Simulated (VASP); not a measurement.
# PtPb3 (Pm-3m) in VASP: a series of runs

Runs on PtPb3. Level: r2SCAN. Tasks: single point, relaxation of cell and atoms.

Everything below comes from runs of VASP 6.6.1. Logs are shortened: lines on timing, memory, paths and dates and some standing lists are left out, and cuts for length are marked.

### Step 1. The cell of the first run

Symmetry: Pm-3m, No. 221, cubic system. The conventional cell has a = 4.673 Å, b = 4.673 Å, c = 4.673 Å, α = 90.00°, β = 90.00°, γ = 90.00°. Within 4.3 Å of Pt (site symmetry m-3m) lie 12 Pb at 3.30 Å. Pb (site symmetry 4/mmm) has 4 Pt at 3.30 Å and 8 Pb at 3.30 Å within 4.3 Å.

### Step 2. Single point, r2SCAN

POSCAR

```
PtPb3
1.0
    4.6725994789      0.0000000000      0.0000000000
    0.0000000000      4.6725994789      0.0000000000
    0.0000000000      0.0000000000      4.6725994789
Pt Pb
1 3
Direct
    0.0000000000      0.0000000000      0.0000000000
    0.0000000000      0.5000000000      0.5000000000
    0.5000000000      0.0000000000      0.5000000000
    0.5000000000      0.5000000000      0.0000000000
```

INCAR.step1

```
SYSTEM = PtPb3
PREC = Accurate
ENCUT = 550
ISMEAR = 0
SIGMA = 0.1
LREAL = .False.
LASPH = .True.
NELM = 120
NBANDS = 34
GGA = PE
ALGO = Normal
EDIFF = 1E-5
LWAVE = .True.
LCHARG = .False.
GGA_COMPAT = .False.
```

INCAR.step2

```
SYSTEM = PtPb3
PREC = Accurate
ENCUT = 550
EDIFF = 1E-6
ISMEAR = 0
SIGMA = 0.1
LREAL = .False.
LASPH = .True.
NELM = 120
ALGO = Normal
ISIF = 2
LWAVE = .False.
LCHARG = .False.
METAGGA = R2SCAN
LMIXTAU = .True.
NBANDS = 34
ISTART = 1
GGA_COMPAT = .False.
```

KPOINTS

```
regular mesh
0
Gamma
  4 4 4
  0 0 0
```

Potentials or basis: VASP PAW PBE potentials, release 64 (Pt, Pb_d).

Run with:

```
$ cat potpaw_PBE.64/Pt/POTCAR potpaw_PBE.64/Pb_d/POTCAR > POTCAR
$ cp INCAR.step1 INCAR
$ mpirun -np 1 vasp_std > vasp.out
$ cp INCAR.step2 INCAR
$ mpirun -np 1 vasp_std > vasp.out
```

OUTCAR:

```text
SYSTEM = PtPb3
   PREC = Accurate
   ENCUT = 550
   EDIFF = 1E-6
   ISMEAR = 0
   LREAL = .False.
   LASPH = .True.
   NELM = 120
   ISIF = 2
   METAGGA = R2SCAN
   ISTART = 1

 ion  position               nearest neighbor table
   1  0.000  0.000  0.000-   2 3.30   3 3.30   4 3.30   2 3.30   3 3.30   2 3.30   4 3.30   2 3.30
                             3 3.30   4 3.30   3 3.30   4 3.30
   2  0.000  0.500  0.500-   1 3.30   3 3.30   4 3.30   1 3.30   4 3.30   1 3.30   3 3.30   1 3.30
                             3 3.30   4 3.30   4 3.30   3 3.30
   3  0.500  0.000  0.500-   1 3.30   2 3.30   4 3.30   1 3.30   4 3.30   2 3.30   4 3.30   4 3.30
                             1 3.30   2 3.30   1 3.30   2 3.30
   4  0.500  0.500  0.000-   1 3.30   2 3.30   3 3.30   2 3.30   3 3.30   1 3.30   3 3.30   3 3.30
                             1 3.30   2 3.30   2 3.30   1 3.30

  LATTYP: Found a simple cubic cell.
 ALAT       =     4.6725994789

  Lattice vectors:

 A1 = (   4.6725994789,   0.0000000000,   0.0000000000)
 A2 = (   0.0000000000,   4.6725994789,   0.0000000000)
 A3 = (   0.0000000000,   0.0000000000,   4.6725994789)

Analysis of symmetry for initial positions (statically):
=====================================================================
 Subroutine PRICEL returns:
 Original cell was already a primitive cell.

 Routine SETGRP: Setting up the symmetry group for a
 simple cubic supercell.

 Subroutine GETGRP returns: Found 48 space group operations
 (whereof 48 operations were pure point group operations)
 out of a pool of 48 trial point group operations.

The static configuration has the point symmetry O_h .

Analysis of symmetry for dynamics (positions and initial velocities):
=====================================================================
 Subroutine PRICEL returns:
 Original cell was already a primitive cell.

 Routine SETGRP: Setting up the symmetry group for a
 simple cubic supercell.

 Subroutine GETGRP returns: Found 48 space group operations
 (whereof 48 operations were pure point group operations)
 out of a pool of 48 trial point group operations.

The dynamic configuration has the point symmetry O_h .

 Subroutine INISYM returns: Found 48 space group operations
 (whereof 48 operations are pure point group operations),
 and found     1 'primitive' translations

----------------------------------------------------------------------------------------

                                     Primitive cell

  volume of cell :     102.0177

  direct lattice vectors                    reciprocal lattice vectors
     4.672599479  0.000000000  0.000000000     0.214013635  0.000000000  0.000000000
     0.000000000  4.672599479  0.000000000     0.000000000  0.214013635  0.000000000
     0.000000000  0.000000000  4.672599479     0.000000000  0.000000000  0.214013635

  length of vectors
     4.672599479  4.672599479  4.672599479     0.214013635  0.214013635  0.214013635

  position of ions in fractional coordinates (direct lattice)
     0.000000000  0.000000000  0.000000000
     0.000000000  0.500000000  0.500000000
     0.500000000  0.000000000  0.500000000
     0.500000000  0.500000000  0.000000000

  ion indices of the primitive-cell ions
   primitive index   ion index
                 1           1
                 2           2
                 3           3
                 4           4

----------------------------------------------------------------------------------------

 KPOINTS: regular mesh

Automatic generation of k-mesh.
 Grid dimensions read from file:
 generate k-points for:    4    4    4

 Generating k-lattice:

  Cartesian coordinates                     Fractional coordinates (reciprocal lattice)
     0.053503409  0.000000000  0.000000000     0.250000000  0.000000000  0.000000000
     0.000000000  0.053503409  0.000000000     0.000000000  0.250000000  0.000000000
     0.000000000  0.000000000  0.053503409     0.000000000  0.000000000  0.250000000

  Length of vectors
     0.053503409  0.053503409  0.053503409

  Shift w.r.t. Gamma in fractional coordinates (k-lattice)
     0.000000000  0.000000000  0.000000000

 Subroutine IBZKPT returns following result:
 ===========================================

 Found     10 irreducible k-points:

 Following reciprocal coordinates:
            Coordinates               Weight
  0.000000  0.000000  0.000000      1.000000
  0.250000  0.000000  0.000000      6.000000
  0.500000  0.000000  0.000000      3.000000
  0.250000  0.250000  0.000000     12.000000
  0.500000  0.250000  0.000000     12.000000
  0.500000  0.500000  0.000000      3.000000
  0.250000  0.250000  0.250000      8.000000
  0.500000  0.250000  0.250000     12.000000
  0.500000  0.500000  0.250000      6.000000
  0.500000  0.500000  0.500000      1.000000
   k-points           NKPTS =     10   k-points in BZ     NKDIM =     10   number of bands    NBANDS=     34
   number of dos      NEDOS =    301   number of ions     NIONS =      4
   total plane-waves  NPLWV =  46656
   dimension x,y,z NGX =    36 NGY =   36 NGZ =   36
   dimension x,y,z NGXF=    72 NGYF=   72 NGZF=   72
   ions per type =               1   3
   NGX,Y,Z   is equivalent  to a cutoff of  12.81, 12.81, 12.81 a.u.
   NGXF,Y,Z  is equivalent  to a cutoff of  25.62, 25.62, 25.62 a.u.
 SYSTEM =  PtPb3
   PREC   = accura    normal or accurate (medium, high low for compatibility)
   ISTART =      1    job   : 0-new  1-cont  2-samecut
   ICHARG =      0    charge: 1-file 2-atom 10-const
   ISPIN  =      1    spin polarized calculation?
   LNONCOLLINEAR =      F non collinear calculations
   LSORBIT =      F    spin-orbit coupling
   LASPH  =      T    aspherical Exc in radial PAW
   ENCUT  =  550.0 eV  40.42 Ry    6.36 a.u.   8.94  8.94  8.94*2*pi/ulx,y,z
   NELM   =    120;   NELMIN=  2; NELMDL=  0     # of ELM steps
   EDIFF  = 0.1E-05   stopping-criterion for ELM
   LREAL  =      F    real-space projection
   EDIFFG = 0.1E-04   stopping-criterion for IOM
   NSW    =      0    number of steps for IOM
   IBRION =     -1    ionic relax: 0-MD 1-quasi-New 2-CG
   NFREE  =      0    steps in history (QN), initial steepest desc. (CG)
   ISIF   =      2    stress and relaxation
   ISYM   =      2    0-nonsym 1-usesym 2-fastsym
   POTIM  = 0.5000    time-step for ionic-motion
   TEBEG  =    0.0;   TEEND  =   0.0 temperature during run
   PSTRESS=    0.0 pullay stress
   NELECT =      52.0000    total number of electrons
   NUPDOWN=      -1.0000    fix difference up-down
   EMIN   =  10.00;   EMAX   =-10.00  energy-range for DOS
   EFERMI =   0.00;   METHOD = LEGACY
   ISMEAR =     0;   SIGMA  =   0.10  broadening in eV -4-tet -1-fermi 0-gaus
   EFERMI_NEDOS =   21; number of points for ismear=-14 and -15
   IALGO  =     38    algorithm
   IMIX   =      4    mixing-type and parameters
     AMIX     =   0.40;   BMIX     =  1.00
     AMIX_MAG =   1.60;   BMIX_MAG =  1.00
  volume/ion in A,a.u.               =      25.50       172.11
  Fermi-wavevector in a.u.,A,eV,Ry     =   1.307728  2.471247 23.268034  1.710152
  Thomas-Fermi vector in A             =   2.438443
   LORBIT       =      0    0 simple, 1 ext, 2 COOP (PROOUT), +10 PAW based schemes
   METAGGA = R2SCAN    functional components
   LHFCALC =     F    Hartree Fock is set to
   AEXX    =    0.0000 exact exchange contribution
   IVDW    =     0    specifies the selected vdW correction
   LEPSILON=     F    determine dielectric tensor
   LRPA    =     F    only Hartree local field effects (RPA)
 non-spin polarized calculation
 Gauss-broadening in eV      SIGMA  =   0.10
  energy-cutoff  :      550.00
  volume of cell :      102.02
 maximum number of plane-waves:      3016
 NGX is ok and might be reduce to    36
   NGX = 17   NGY = 17   NGZ = 17

 number of electron      51.9999982 magnetization

 Free energy of the ion-electron system (eV)
  ---------------------------------------------------
  ext. energy  EPLUGINS =         0.00000000
  ---------------------------------------------------
  free energy    TOTEN  =      -219.77543392 eV

  energy without entropy =     -219.74537486  energy(sigma->0) =     -219.76040439

 E-fermi :   8.1809     XC(G=0): -11.6883

 val. band max:        8.1373388714   @ k =   0.5000   0.0000   0.0000
 cond. band min:       8.1894050261   @ k =   0.2500   0.2500   0.0000
 fundamental gap:      0.0520661547
 Fermi energy:         8.1809207935

 k-point     1 :       0.0000    0.0000    0.0000
  band No.  band energies     occupation
      1      -9.9910      2.00000
      2      -9.9910      2.00000
      3      -9.9910      2.00000
      4      -9.9681      2.00000
      5      -9.7567      2.00000
      6      -9.7567      2.00000
[... 26 lines left out ...]
     33      12.7119      0.00000
     34      16.1803      0.00000

 k-point     2 :       0.2500    0.0000    0.0000
  band No.  band energies     occupation
      1      -9.9779      2.00000
      2      -9.9014      2.00000
      3      -9.9012      2.00000
      4      -9.9012      2.00000
      5      -9.7449      2.00000
      6      -9.7006      2.00000
[... 26 lines left out ...]
     33      12.6922      0.00000
     34      16.7435      0.00000

 k-point     3 :       0.5000    0.0000    0.0000
  band No.  band energies     occupation
      1      -9.9639      2.00000
      2      -9.8044      2.00000
      3      -9.7267      2.00000
      4      -9.6983      2.00000
      5      -9.6983      2.00000
      6      -9.6501      2.00000
[... 26 lines left out ...]
     33      14.1820      0.00000
     34      14.2246      0.00000
[... 186 lines left out ...]
 k-point     9 :       0.5000    0.5000    0.2500
  band No.  band energies     occupation
      1      -9.8312      2.00000
      2      -9.8312      2.00000
      3      -9.8194      2.00000
      4      -9.7527      2.00000
      5      -9.7527      2.00000
      6      -9.7421      2.00000
[... 26 lines left out ...]
     33      15.8365      0.00000
     34      16.3565      0.00000

 k-point    10 :       0.5000    0.5000    0.5000
  band No.  band energies     occupation
      1      -9.8642      2.00000
      2      -9.8642      2.00000
      3      -9.8642      2.00000
      4      -9.7859      2.00000
      5      -9.7807      2.00000
      6      -9.7807      2.00000
[... 26 lines left out ...]
     33      15.6218      0.00000
     34      18.6422      0.00000

------------------------ aborting loop because EDIFF is reached ----------------------------------------

  FORCE on cell =-STRESS in cart. coord.  units (eV):
  Direction    XX          YY          ZZ          XY          YZ          ZX
  --------------------------------------------------------------------------------------
  -------------------------------------------------------------------------------------
  Total        0.0530561      0.0530561      0.0530561      0.0000000      0.0000000      0.0000000
  in kB        0.8332399      0.8332399      0.8332399      0.0000000      0.0000000      0.0000000
  external PRESSURE =       0.8332399 kB  Pullay stress =       0.0000000 kB

 VOLUME and BASIS-vectors are now :
 -----------------------------------------------------------------------------
  energy-cutoff  :      550.00
  volume of cell :      102.02
      direct lattice vectors                 reciprocal lattice vectors
     4.672599479  0.000000000  0.000000000     0.214013635  0.000000000  0.000000000
     0.000000000  4.672599479  0.000000000     0.000000000  0.214013635  0.000000000
     0.000000000  0.000000000  4.672599479     0.000000000  0.000000000  0.214013635

 POSITION                                       TOTAL-FORCE (eV/Angst)
 -----------------------------------------------------------------------------------
      0.00000      0.00000      0.00000         0.000000      0.000000      0.000000
      0.00000      2.33630      2.33630         0.000000      0.000000      0.000000
      2.33630      0.00000      2.33630         0.000000      0.000000      0.000000
      2.33630      2.33630      0.00000         0.000000      0.000000      0.000000
 -----------------------------------------------------------------------------------
    total drift:                                0.000000      0.000000      0.000000

  FREE ENERGIE OF THE ION-ELECTRON SYSTEM (eV)
  ---------------------------------------------------
  free  energy   TOTEN  =      -219.7754339165 eV

  energy  without entropy=     -219.7453748562  energy(sigma->0) =     -219.76040439
```

Wall time 48 s (1 thread of Intel Xeon 6975P-C (Granite Rapids), shared host); peak memory 0.22 GiB.

What came out:

| Property | Result |
| --- | --- |
| Free energy | -219.7754 eV |
| Pressure | 0.1 GPa |
| Band gap on the k mesh | zero (bands 26 and 27 overlap by 2.28 eV) |

Levels at points of the mesh, in eV from the Fermi level:
```
           k point  band 23  band 24  band 25  band 26  band 27  band 28  band 29  band 30
(0.00, 0.00, 0.00)    -2.29    -2.29    -1.90    -1.90    -0.63     2.89     2.89     2.89
(0.50, 0.00, 0.00)    -2.30    -1.51    -0.04    -0.04     0.05     0.05     1.19     2.77
(0.50, 0.50, 0.00)    -2.16    -1.88    -0.88     0.59     0.65     0.65     2.50     2.50
(0.50, 0.50, 0.50)    -2.10    -2.10    -1.93    -1.70    -1.70    -1.70     6.94     6.94
```

Caveat: the PAW data sets were made with another functional, which shifts forces and pressure a little; spin-orbit coupling is left out, which moves the levels of the heavy elements.

### Step 3. Single point, r2SCAN

This run uses another cell than the first one, of 30.24 Å³/atom.

POSCAR

```
PtPb3
1.0
    4.9454056824      0.0000000000      0.0000000000
    0.0000000000      4.9454056824      0.0000000000
    0.0000000000      0.0000000000      4.9454056824
Pt Pb
1 3
Direct
    0.0000000000      0.0000000000      0.0000000000
    0.0000000000      0.5000000000      0.5000000000
    0.5000000000      0.0000000000      0.5000000000
    0.5000000000      0.5000000000      0.0000000000
```

INCAR.step1

```
SYSTEM = PtPb3
PREC = Accurate
ENCUT = 550
ISMEAR = 0
SIGMA = 0.1
LREAL = .FALSE.
LASPH = .TRUE.
NELM = 120
NBANDS = 34
GGA = PE
ALGO = Normal
EDIFF = 1E-5
LWAVE = .TRUE.
LCHARG = .FALSE.
GGA_COMPAT = .FALSE.
```

INCAR.step2

```
SYSTEM = PtPb3
PREC = Accurate
ENCUT = 550
EDIFF = 1E-6
ISMEAR = 0
SIGMA = 0.1
LREAL = .FALSE.
LASPH = .TRUE.
NELM = 120
ALGO = Normal
ISIF = 2
LWAVE = .FALSE.
LCHARG = .FALSE.
METAGGA = R2SCAN
LMIXTAU = .TRUE.
NBANDS = 34
ISTART = 1
GGA_COMPAT = .FALSE.
```

KPOINTS

```
Automatic mesh
0
G
  4 4 4
  0 0 0
```

Potentials or basis: VASP PAW PBE potentials, release 64 (Pt, Pb_d).

Run with:

```
$ cat potpaw_PBE.64/Pt/POTCAR potpaw_PBE.64/Pb_d/POTCAR > POTCAR
$ cp INCAR.step1 INCAR
$ mpirun -np 1 vasp_std > vasp.out
$ cp INCAR.step2 INCAR
$ mpirun -np 1 vasp_std > vasp.out
```

Run time: 76 s. Hardware: 1 thread of Intel Xeon 6975P-C (Granite Rapids), shared host; peak memory 0.27 GiB.

It converged, with:

* Free energy: -219.2728 eV
* Pressure: -7.5 GPa
* Band gap on the k mesh: zero (bands 26 and 27 overlap by 1.99 eV)

Levels at points of the mesh, in eV from the Fermi level:
| k point | band 24 | band 25 | band 26 | band 27 | band 28 | band 29 |
| --- | --- | --- | --- | --- | --- | --- |
| (0.00, 0.00, 0.00) | -1.78 | -1.61 | -1.61 | -0.62 | 2.69 | 2.69 |
| (0.50, 0.00, 0.00) | -1.46 | 0.05 | 0.05 | 0.32 | 0.32 | 1.15 |
| (0.50, 0.50, 0.00) | -1.46 | -1.00 | 0.57 | 0.57 | 0.64 | 2.18 |
| (0.50, 0.50, 0.50) | -1.63 | -1.57 | -1.42 | -1.42 | -1.42 | 5.91 |

Caveat: the cell stands under tension; the PAW data sets were made with another functional, which shifts forces and pressure a little; spin-orbit coupling is left out, which moves the levels of the heavy elements.

(Part 1 of 2 ends here.)

The gap in the log of VASP goes by the Fermi energy; the results here count the filled bands.